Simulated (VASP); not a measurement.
Computed with PBEsol GGA, VASP's PBE PAW potentials (set 64) (plane waves; VASP 6.6.1).

The input files of a VASP run:

### KPOINTS
```
kpoints
0
Gamma
 8 8 2
```

### INCAR
```
# general
SYSTEM   =  MoSe2
PREC     =  Accurate
ENCUT    =  500
LREAL    =  .False.
LASPH    =  .True.

# electronic loop
EDIFF    =  1E-6
NELM     =  100
ALGO     =  Normal
LMAXMIX  =  4

# smearing
ISMEAR   =  0
SIGMA    =  0.05

# functional
GGA      =  PS

# ions
IBRION   =  2
NSW      =  40
ISIF     =  3
EDIFFG   =  -0.02
PSTRESS  =  100

# output
LWAVE    =  .False.
LCHARG   =  .False.
```

File POSCAR:
```
MoSe2
1.0
  1.6109763107  -2.7902934371   0.0000000000
  1.6109763107   2.7902934371   0.0000000000
  0.0000000000   0.0000000000  12.2874032138
Mo Se
2 4
Cart
  1.6109763107   0.9300996726   3.0718508034
  1.6109763107  -0.9300996726   9.2155524103
  1.6109763107   0.9300996726  10.8886822101
  1.6109763107  -0.9300996726   4.7449806032
  1.6109763107  -0.9300996726   1.3987210037
  1.6109763107   0.9300996726   7.5424226106
```

POTCAR, in this order: Mo_sv Se (PBE.64 set). Program: vasp_std.

What VASP printed:

File OUTCAR:
```
 ion  position               nearest neighbor table
   1  0.333  0.667  0.250-   4 2.50   5 2.50   4 2.50   5 2.50   4 2.50   5 2.50
   2  0.667  0.333  0.750-   3 2.50   6 2.50   3 2.50   6 2.50   3 2.50   6 2.50
   3  0.333  0.667  0.886-   2 2.50   2 2.50   2 2.50
   4  0.667  0.333  0.386-   1 2.50   1 2.50   1 2.50
   5  0.667  0.333  0.114-   1 2.50   1 2.50   1 2.50
   6  0.333  0.667  0.614-   2 2.50   2 2.50   2 2.50
  LATTYP: Found a hexagonal cell.
 ALAT       =     3.2219531559
 C/A-ratio  =     3.8136504844
 Subroutine PRICEL returns:
 Original cell was already a primitive cell.
 Subroutine GETGRP returns: Found 24 space group operations
The static configuration has the point symmetry D_3d.
 The point group associated with its full space group is D_6h.
The dynamic configuration has the point symmetry D_3d.
 Subroutine INISYM returns: Found 24 space group operations
 Subroutine IBZKPT returns following result:
 Found     20 irreducible k-points:

 Following reciprocal coordinates:
            Coordinates               Weight
  0.000000  0.000000  0.000000      1.000000
  0.125000 -0.000000  0.000000      6.000000
  0.250000 -0.000000  0.000000      6.000000
  0.375000 -0.000000  0.000000      6.000000
  0.500000 -0.000000  0.000000      3.000000
  0.125000  0.125000  0.000000      6.000000
  0.250000  0.125000  0.000000     12.000000
  0.375000  0.125000  0.000000     12.000000
  0.250000  0.250000  0.000000      6.000000
  0.375000  0.250000  0.000000      6.000000
  0.000000  0.000000  0.500000      1.000000
  0.125000 -0.000000  0.500000      6.000000
  0.250000 -0.000000  0.500000      6.000000
  0.375000 -0.000000  0.500000      6.000000
  0.500000 -0.000000  0.500000      3.000000
  0.125000  0.125000  0.500000      6.000000
  0.250000  0.125000  0.500000     12.000000
  0.375000  0.125000  0.500000     12.000000
...
```

OSZICAR:
```
...
DAV:   9    -0.431228876915E+02   -0.47939E-02   -0.13458E-01  1540   0.176E+00    0.101E+00
DAV:  10    -0.431177859966E+02    0.51017E-02   -0.29012E-02  1475   0.100E+00    0.127E-01
DAV:  11    -0.431179335496E+02   -0.14755E-03   -0.10985E-03  1550   0.173E-01    0.458E-02
DAV:  12    -0.431179130352E+02    0.20514E-04   -0.13443E-04  1510   0.647E-02    0.172E-02
DAV:  13    -0.431179157799E+02   -0.27447E-05   -0.25750E-05  1464   0.265E-02    0.105E-02
DAV:  14    -0.431179155524E+02    0.22745E-06   -0.28166E-06  1171   0.875E-03
   1 F= -.36223165E+02 E0= -.36223165E+02  d E =-.362232E+02
       N       E                     dE             d eps       ncg     rms          rms(c)
DAV:   1    -0.457798193865E+02   -0.26619E+01   -0.84751E+01  1282   0.732E+01    0.244E+01
DAV:   2    -0.430253901579E+02    0.27544E+01   -0.17245E+01  1348   0.275E+01    0.476E+00
DAV:   3    -0.425256836331E+02    0.49971E+00   -0.35037E+00  1368   0.805E+00    0.237E+00
DAV:   4    -0.424192222117E+02    0.10646E+00   -0.61097E-01  1369   0.490E+00    0.180E+00
DAV:   5    -0.424147526026E+02    0.44696E-02   -0.67834E-02  1530   0.163E+00    0.147E+00
DAV:   6    -0.424133165089E+02    0.14361E-02   -0.23941E-02  1377   0.711E-01    0.184E-01
DAV:   7    -0.424131633558E+02    0.15315E-03   -0.43880E-03  1511   0.402E-01    0.567E-02
DAV:   8    -0.424131160039E+02    0.47352E-04   -0.20215E-04  1537   0.766E-02    0.352E-02
DAV:   9    -0.424131128868E+02    0.31171E-05   -0.26336E-05  1474   0.305E-02    0.859E-03
DAV:  10    -0.424131126107E+02    0.27610E-06   -0.12022E-06   930   0.576E-03
   2 F= -.36073592E+02 E0= -.36073592E+02  d E =0.149573E+00
       N       E                     dE             d eps       ncg     rms          rms(c)
DAV:   1    -0.446016629367E+02   -0.21886E+01   -0.38791E+01  1276   0.502E+01    0.130E+01
DAV:   2    -0.435502014043E+02    0.10515E+01   -0.14531E+01  1401   0.226E+01    0.408E+00
DAV:   3    -0.430352759140E+02    0.51493E+00   -0.37265E+00  1347   0.831E+00    0.222E+00
DAV:   4    -0.429779638029E+02    0.57312E-01   -0.33971E-01  1321   0.362E+00    0.510E-01
DAV:   5    -0.429772072713E+02    0.75653E-03   -0.49481E-02  1501   0.112E+00    0.657E-01
DAV:   6    -0.429770027190E+02    0.20455E-03   -0.73713E-03  1543   0.452E-01    0.134E-01
DAV:   7    -0.429768753682E+02    0.12735E-03   -0.13083E-03  1359   0.232E-01    0.781E-02
DAV:   8    -0.429768708882E+02    0.44800E-05   -0.10139E-04  1625   0.528E-02    0.292E-02
DAV:   9    -0.429768674904E+02    0.33978E-05   -0.24365E-05  1363   0.246E-02    0.658E-03
DAV:  10    -0.429768673435E+02    0.14692E-06   -0.29562E-06  1198   0.725E-03
   3 F= -.36272593E+02 E0= -.36272593E+02  d E =-.494281E-01
       N       E                     dE             d eps       ncg     rms          rms(c)
DAV:   1    -0.429893183090E+02   -0.12451E-01   -0.26812E+00  1310   0.109E+01    0.190E+00
DAV:   2    -0.429437007001E+02    0.45618E-01   -0.31932E-01  1401   0.363E+00    0.780E-01
DAV:   3    -0.429332892143E+02    0.10411E-01   -0.55324E-02  1586   0.985E-01    0.397E-01
DAV:   4    -0.429314173413E+02    0.18719E-02   -0.11755E-02  1467   0.660E-01    0.398E-01
DAV:   5    -0.429311979298E+02    0.21941E-03   -0.14220E-03  1579   0.184E-01    0.843E-02
DAV:   6    -0.429311948299E+02    0.30999E-05   -0.19264E-04  1385   0.741E-02    0.169E-02
DAV:   7    -0.429311914301E+02    0.33998E-05   -0.14439E-05  1385   0.192E-02    0.334E-03
DAV:   8    -0.429311912975E+02    0.13263E-06   -0.65494E-07   824   0.516E-03
   4 F= -.36296313E+02 E0= -.36296313E+02  d E =-.237203E-01
       N       E                     dE             d eps       ncg     rms          rms(c)
DAV:   1    -0.429142470247E+02    0.16944E-01   -0.64429E-01  1317   0.538E+00    0.924E-01
DAV:   2    -0.429033356605E+02    0.10911E-01   -0.78564E-02  1415   0.180E+00    0.386E-01
DAV:   3    -0.429007374443E+02    0.25982E-02   -0.14174E-02  1564   0.497E-01    0.192E-01
DAV:   4    -0.429002707884E+02    0.46666E-03   -0.29249E-03  1458   0.329E-01    0.192E-01
DAV:   5    -0.429002270060E+02    0.43782E-04   -0.30813E-04  1584   0.873E-02    0.425E-02
DAV:   6    -0.429002259662E+02    0.10398E-05   -0.53800E-05  1427   0.367E-02    0.906E-03
DAV:   7    -0.429002248401E+02    0.11261E-05   -0.45076E-06  1293   0.109E-02    0.181E-03
DAV:   8    -0.429002247583E+02    0.81819E-07   -0.20572E-07   739   0.278E-03
   5 F= -.36299148E+02 E0= -.36299148E+02  d E =-.265551E-01
       N       E                     dE             d eps       ncg     rms          rms(c)
DAV:   1    -0.429214057674E+02   -0.21181E-01   -0.21027E+00  1256   0.926E+00    0.137E+00
DAV:   2    -0.428900408305E+02    0.31365E-01   -0.36092E-01  1484   0.329E+00    0.839E-01
DAV:   3    -0.428783017206E+02    0.11739E-01   -0.58590E-02  1359   0.113E+00    0.292E-01
DAV:   4    -0.428762155717E+02    0.20861E-02   -0.11743E-02  1412   0.618E-01    0.114E-01
DAV:   5    -0.428762327253E+02   -0.17154E-04   -0.42727E-04  1452   0.107E-01    0.754E-02
DAV:   6    -0.428762344671E+02   -0.17418E-05   -0.43718E-05  1557   0.297E-02    0.337E-02
DAV:   7    -0.428762336999E+02    0.76726E-06   -0.14657E-05  1471   0.192E-02    0.646E-03
DAV:   8    -0.428762330864E+02    0.61349E-06   -0.19788E-06   917   0.791E-03
   6 F= -.36309021E+02 E0= -.36309021E+02  d E =-.987309E-02
       N       E                     dE             d eps       ncg     rms          rms(c)
DAV:   1    -0.428785273750E+02   -0.22937E-02   -0.11975E+00  1256   0.701E+00    0.104E+00
DAV:   2    -0.428607612644E+02    0.17766E-01   -0.20672E-01  1499   0.249E+00    0.633E-01
DAV:   3    -0.428540122881E+02    0.67490E-02   -0.33931E-02  1365   0.859E-01    0.221E-01
DAV:   4    -0.428528297709E+02    0.11825E-02   -0.67416E-03  1419   0.469E-01    0.882E-02
DAV:   5    -0.428528412067E+02   -0.11436E-04   -0.24038E-04  1453   0.805E-02    0.589E-02
DAV:   6    -0.428528421698E+02   -0.96303E-06   -0.25407E-05  1382   0.234E-02    0.254E-02
DAV:   7    -0.428528416840E+02    0.48577E-06   -0.99331E-06  1346   0.153E-02
   7 F= -.36311307E+02 E0= -.36311307E+02  d E =-.121583E-01
       N       E                     dE             d eps       ncg     rms          rms(c)
DAV:   1    -0.429162775913E+02   -0.63435E-01   -0.60594E-01  1268   0.608E+00    0.172E+00
DAV:   2    -0.429005849162E+02    0.15693E-01   -0.12641E-01  1378   0.226E+00    0.372E-01
DAV:   3    -0.428963930456E+02    0.41919E-02   -0.41647E-02  1385   0.843E-01    0.288E-01
DAV:   4    -0.428951138654E+02    0.12792E-02   -0.64355E-03  1432   0.476E-01    0.682E-02
DAV:   5    -0.428951052903E+02    0.85751E-05   -0.60665E-04  1478   0.145E-01    0.992E-02
DAV:   6    -0.428950945710E+02    0.10719E-04   -0.12345E-04  1509   0.621E-02    0.171E-02
DAV:   7    -0.428950924809E+02    0.20900E-05   -0.26210E-05  1382   0.354E-02    0.167E-02
DAV:   8    -0.428950915532E+02    0.92775E-06   -0.19432E-06   943   0.918E-03
   8 F= -.36309558E+02 E0= -.36309558E+02  d E =0.174868E-02
       N       E                     dE             d eps       ncg     rms          rms(c)
DAV:   1    -0.428762310039E+02    0.18861E-01   -0.32001E-01  1268   0.441E+00    0.128E+00
DAV:   2    -0.428678279511E+02    0.84031E-02   -0.63399E-02  1371   0.162E+00    0.263E-01
DAV:   3    -0.428657512331E+02    0.20767E-02   -0.20847E-02  1392   0.592E-01    0.201E-01
DAV:   4    -0.428651081422E+02    0.64309E-03   -0.32732E-03  1425   0.339E-01    0.545E-02
DAV:   5    -0.428651101225E+02   -0.19803E-05   -0.31564E-04  1425   0.107E-01    0.756E-02
DAV:   6    -0.428651149664E+02   -0.48439E-05   -0.67138E-05  1525   0.454E-02    0.127E-02
DAV:   7    -0.428651132074E+02    0.17590E-05   -0.15185E-05  1418   0.267E-02    0.130E-02
DAV:   8    -0.428651134378E+02   -0.23040E-06   -0.13873E-06   797   0.782E-03
   9 F= -.36311593E+02 E0= -.36311593E+02  d E =-.286053E-03
```

**OUTCAR**
```
------------------------ aborting loop because EDIFF is reached ----------------------------------------
  FORCE on cell =-STRESS in cart. coord.  units (eV):
  Direction    XX          YY          ZZ          XY          YZ          ZX
  --------------------------------------------------------------------------------------
  Total        6.5895822      6.5895866      6.5079290      0.0000000     -0.0000000      0.0000000
  in kB      100.5502598    100.5503268     99.3043164      0.0000000     -0.0000000      0.0000000
  external PRESSURE =       0.1349676 kB  Pullay stress =     100.0000000 kB
  volume of cell :      105.00
      direct lattice vectors                 reciprocal lattice vectors
     1.589731024 -2.753495822  0.000000000     0.314518615 -0.181587347  0.000000000
     1.589731024  2.753495822 -0.000000000     0.314518615  0.181587347  0.000000000
    -0.000000000 -0.000000000 11.993534698     0.000000000  0.000000000  0.083378255
  FREE ENERGIE OF THE ION-ELECTRON SYSTEM (eV)
  ---------------------------------------------------
  free  energy   TOTEN  =       -42.8651134378 eV

  energy  without entropy=      -42.8651134377  energy(sigma->0) =      -42.86511344
  enthalpy is  TOTEN    =       -36.3115926603 eV   P V=        6.5535207775

 reached required accuracy - stopping structural energy minimisation
```
(Selected blocks of OUTCAR.)

**CONTCAR**
```
MoSe2
   1.00000000000000
     1.5897310241223712   -2.7534958215380199    0.0000000000000000
     1.5897310241223712    2.7534958215380199   -0.0000000000000000
    -0.0000000000000000   -0.0000000000000000   11.9935346981266857
  Mo              Se
     2     4
Direct
     0.3333330000000032    0.6666669999999968    0.2500000000000000
     0.6666669999999968    0.3333330000000032    0.7500000000000000
     0.3333330000000032    0.6666669999999968    0.8899658628619177
     0.6666669999999968    0.3333330000000032    0.3899658628619177
     0.6666669999999968    0.3333330000000032    0.1100341371380823
     0.3333330000000032    0.6666669999999968    0.6100341371380823
```

Energy and stress use the plane-wave basis of the starting cell. Without a dispersion term in the relaxation, distances and binding between the weakly bound layers, chains or molecules are unreliable, and so is what depends on them.

The compound is MoSe2 in the 2H layered structure. This run relaxes it under an external pressure of 10 GPa. Symmetry was kept, so distortions that lower it aren't found.
